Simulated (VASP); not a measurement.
Level of theory: PBE GGA, VASP's PBE PAW potentials (set 64) (plane waves; VASP).

Input for VASP

**KPOINTS**
```
Automatic mesh
0
Gamma
8 8 8
0 0 0
```

POSCAR:
```
Rb
4.8951630
 -0.5734928541   0.5889879459   0.5693847171
  0.5734928541  -0.5889879459   0.5693847171
  0.5734928541   0.5889879459  -0.5693847171
Rb
1
Cart
  0.0000000000   0.0000000000   0.0000000000
```

INCAR:
```
NELM = 100   # most electronic steps
PREC = Accurate
LASPH = .True.   # aspherical one-centre terms
LWAVE = .False.
ALGO = Normal   # blocked Davidson
GGA = PE   # PBE
LCHARG = .False.
LREAL = .False.   # projection in real space or not
EDIFF = 1E-6
ISIF = 2   # forces and stress, cell fixed
SIGMA = 0.1
ENCUT = 750   # plane-wave cut-off (eV)
SYSTEM = Rb
ISMEAR = 1
LMAXMIX = 4   # l cut-off of mixed one-centre charges
```

POTCAR, in this order: Rb_sv (PBE.64 set). Program: vasp_std.

Task: What will the output report for the number of irreducible k-points (NKPTS), number of bands (NBANDS), largest plane-wave count, number of space-group operations, FFT grid (NGX, NGY, NGZ)?

Result: 
```yaml
number of irreducible k-points (NKPTS): 95
number of bands (NBANDS): 8
largest_plane_wave_count: 4238
number_of_space_group_operations: 8
FFT grid (NGX, NGY, NGZ): 48 × 48 × 48
```

The crystal is bcc Rb with its cell strained to body-centred orthorhombic (Immm), which lowers the symmetry. The cell was not relaxed at this level. The run is one of a series of settings (ENCUT = 750 against the base run), some of them coarse on purpose.
